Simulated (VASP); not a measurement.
Output of a VASP run:

### OSZICAR
```
...
       N       E                     dE             d eps       ncg     rms          rms(c)
DAV:   1    -0.854459799615E+02    0.11877E-01   -0.49595E+00  1800   0.839E+00    0.275E-01
DAV:   2    -0.854575759907E+02   -0.11596E-01   -0.11992E-01  2136   0.145E+00    0.108E-01
DAV:   3    -0.854576124956E+02   -0.36505E-04   -0.29027E-03  2496   0.214E-01    0.793E-02
DAV:   4    -0.854574573529E+02    0.15514E-03   -0.34823E-04  2100   0.116E-01    0.187E-02
DAV:   5    -0.854574696872E+02   -0.12334E-04   -0.16427E-04  2196   0.562E-02    0.990E-03
DAV:   6    -0.854574719434E+02   -0.22561E-05   -0.54870E-06  1284   0.135E-02
   9 F= -.85457472E+02 E0= -.85457472E+02  d E =-.234489E-02
       N       E                     dE             d eps       ncg     rms          rms(c)
DAV:   1    -0.854531720800E+02    0.42976E-02   -0.21331E+00  1800   0.550E+00    0.178E-01
DAV:   2    -0.854581196307E+02   -0.49476E-02   -0.51254E-02  2132   0.959E-01    0.716E-02
DAV:   3    -0.854581451207E+02   -0.25490E-04   -0.12674E-03  2328   0.137E-01    0.531E-02
DAV:   4    -0.854580796688E+02    0.65452E-04   -0.14370E-04  1936   0.729E-02    0.123E-02
DAV:   5    -0.854580844958E+02   -0.48270E-05   -0.68380E-05  1848   0.350E-02
  10 F= -.85458084E+02 E0= -.85458084E+02  d E =-.295744E-02
       N       E                     dE             d eps       ncg     rms          rms(c)
DAV:   1    -0.854578126645E+02    0.26700E-03   -0.10909E-01  1816   0.124E+00    0.377E-02
DAV:   2    -0.854580659671E+02   -0.25330E-03   -0.25865E-03  2052   0.214E-01    0.169E-02
DAV:   3    -0.854580678342E+02   -0.18671E-05   -0.68879E-05  2008   0.336E-02    0.127E-02
DAV:   4    -0.854580644929E+02    0.33413E-05   -0.67824E-06  1152   0.178E-02
  11 F= -.85458064E+02 E0= -.85458064E+02  d E =-.293744E-02
       N       E                     dE             d eps       ncg     rms          rms(c)
DAV:   1    -0.854580186726E+02    0.49162E-04   -0.27623E-02  1808   0.628E-01    0.192E-02
DAV:   2    -0.854580841385E+02   -0.65466E-04   -0.67800E-04  2132   0.112E-01    0.864E-03
DAV:   3    -0.854580840784E+02    0.60161E-07   -0.13223E-05  1220   0.155E-02    0.626E-03
DAV:   4    -0.854580832210E+02    0.85735E-06   -0.37816E-06  1116   0.122E-02
  12 F= -.85458083E+02 E0= -.85458083E+02  d E =-.295616E-02
       N       E                     dE             d eps       ncg     rms          rms(c)
DAV:   1    -0.854580737282E+02    0.10350E-04   -0.52398E-03  1816   0.273E-01    0.943E-03
DAV:   2    -0.854580859801E+02   -0.12252E-04   -0.13082E-04  1824   0.504E-02    0.327E-03
DAV:   3    -0.854580861644E+02   -0.18428E-06   -0.36550E-06  1056   0.102E-02    0.231E-03
DAV:   4    -0.854580861177E+02    0.46686E-07   -0.11267E-06  1092   0.725E-03
  13 F= -.85458086E+02 E0= -.85458086E+02  d E =-.295906E-02
       N       E                     dE             d eps       ncg     rms          rms(c)
DAV:   1    -0.854571118142E+02    0.97435E-03   -0.75688E-01  1800   0.305E+00    0.969E-02
DAV:   2    -0.854586672700E+02   -0.15555E-02   -0.16209E-02  2128   0.497E-01    0.411E-02
DAV:   3    -0.854586660891E+02    0.11808E-05   -0.39421E-04  2256   0.837E-02    0.316E-02
DAV:   4    -0.854586340296E+02    0.32060E-04   -0.65289E-05  1796   0.664E-02    0.896E-03
DAV:   5    -0.854586352023E+02   -0.11727E-05   -0.37746E-05  1836   0.281E-02
  14 F= -.85458635E+02 E0= -.85458635E+02  d E =-.549085E-03
```

**OUTCAR**
```
------------------------ aborting loop because EDIFF is reached ----------------------------------------
  FORCE on cell =-STRESS in cart. coord.  units (eV):
  Direction    XX          YY          ZZ          XY          YZ          ZX
  --------------------------------------------------------------------------------------
  Total       -4.7271042     -3.5445267     -3.6700467      0.0000000      0.0000000      0.0000000
  in kB      -10.6974965     -8.0213087     -8.3053621      0.0000000      0.0000000      0.0000000
  external PRESSURE =      -9.0080558 kB  Pullay stress =       0.0000000 kB
  volume of cell :      707.98
      direct lattice vectors                 reciprocal lattice vectors
     4.239229528  0.000000000  0.000000000     0.235891922  0.000000000  0.000000000
     0.000000000  5.995176293  0.000000000     0.000000000  0.166800766  0.000000000
     0.000000000  0.000000000 27.857023665     0.000000000  0.000000000  0.035897589
 POSITION                                       TOTAL-FORCE (eV/Angst)
 -----------------------------------------------------------------------------------
      0.00000      0.00000      8.75031         0.000000     -0.000000     -0.008390
      2.11961      2.99759     10.56265         0.000000     -0.000000      0.013429
      0.00000      0.00000     12.96317         0.000000     -0.000000     -0.007541
      2.11961      2.99759     14.89385         0.000000     -0.000000      0.007541
      0.00000      0.00000     17.29437         0.000000     -0.000000     -0.013429
      2.11961      2.99759     19.10671         0.000000     -0.000000      0.008390
      2.11961      1.42098      8.73483         0.000000     -0.011513     -0.006055
      0.00000      1.44812     10.63494         0.000000      0.003090      0.002536
      0.00000      4.54705     10.63494         0.000000     -0.003090      0.002536
      2.11961      4.57420      8.73483         0.000000      0.011513     -0.006055
      2.11961      1.49459     12.89757         0.000000     -0.002732      0.010778
      0.00000      1.50300     14.95945         0.000000      0.002732     -0.010778
      0.00000      4.49218     14.95945         0.000000     -0.002732     -0.010778
      2.11961      4.50059     12.89757         0.000000      0.002732      0.010778
      2.11961      1.54946     17.22208         0.000000     -0.003090     -0.002536
      0.00000      1.57661     19.12219         0.000000      0.011513      0.006055
      0.00000      4.41856     19.12219         0.000000     -0.011513      0.006055
      2.11961      4.44571     17.22208         0.000000      0.003090     -0.002536
 -----------------------------------------------------------------------------------
    total drift:                                0.000000      0.000000     -0.000000
  FREE ENERGIE OF THE ION-ELECTRON SYSTEM (eV)
  ---------------------------------------------------
  free  energy   TOTEN  =       -85.4586352023 eV

  energy  without entropy=      -85.4586352023  energy(sigma->0) =      -85.45863520

 reached required accuracy - stopping structural energy minimisation
```
(Selected blocks of OUTCAR.)

POSCAR:
```
PbF2(110) slab
1
    4.2392295280    -0.0000000000    -0.0000000000
   -0.0000000000     5.9951762925     0.0000000000
    0.0000000000     0.0000000000    27.8570236650
Pb F
6 12
Direct
  0.0000000000   0.0000000000   0.3141231970
  0.5000000000   0.5000000000   0.3785636483
  0.0000000000   0.0000000000   0.4640885422
  0.5000000000   0.5000000000   0.5359114578
  0.0000000000   0.0000000000   0.6214363517
  0.5000000000   0.5000000000   0.6858768030
  0.5000000000   0.2339593069   0.3128507306
  0.0000000000   0.2391709221   0.3829739091
  0.0000000000   0.7608290779   0.3829739091
  0.5000000000   0.7660406931   0.3128507306
  0.5000000000   0.2494258757   0.4622778515
  0.0000000000   0.2505741243   0.5377221485
  0.0000000000   0.7494258757   0.5377221485
  0.5000000000   0.7505741243   0.4622778515
  0.5000000000   0.2608290779   0.6170260909
  0.0000000000   0.2660406931   0.6871492694
  0.0000000000   0.7339593069   0.6871492694
  0.5000000000   0.7391709221   0.6170260909
```

Q: Write an INCAR and KPOINTS that could have produced this output.

A: Several could match; the one computed here: the input of the run itself, PBE GGA, plane waves, VASP's PBE PAW potentials (set 64).

INCAR:
```
SYSTEM = PbF2(110) slab
PREC = Normal; ENCUT = 450; LREAL = Auto
LASPH = .TRUE.
EDIFF = 1E-5; NELM = 100; NELMIN = 4
ALGO = Normal; LMAXMIX = 4
ISMEAR = 0; SIGMA = 0.05
GGA = PE
IBRION = 2; NSW = 120; ISIF = 2
EDIFFG = -0.03
LWAVE = .TRUE.; LCHARG = .FALSE.
DIPOL = 0.5 0.5 0.5
LDIPOL = .TRUE.; IDIPOL = 3
```

KPOINTS:
```
Automatic mesh
0
Gamma
5 4 1
0 0 0
```

POTCAR, in this order: Pb_d F (PBE.64 set). Program: vasp_std.

At this cut-off the stress carries a Pulay error, which pulls relaxed volumes low.

The cell is a thin slab with vacuum, built from PbF2 (fluorite, the β form): (110) face.
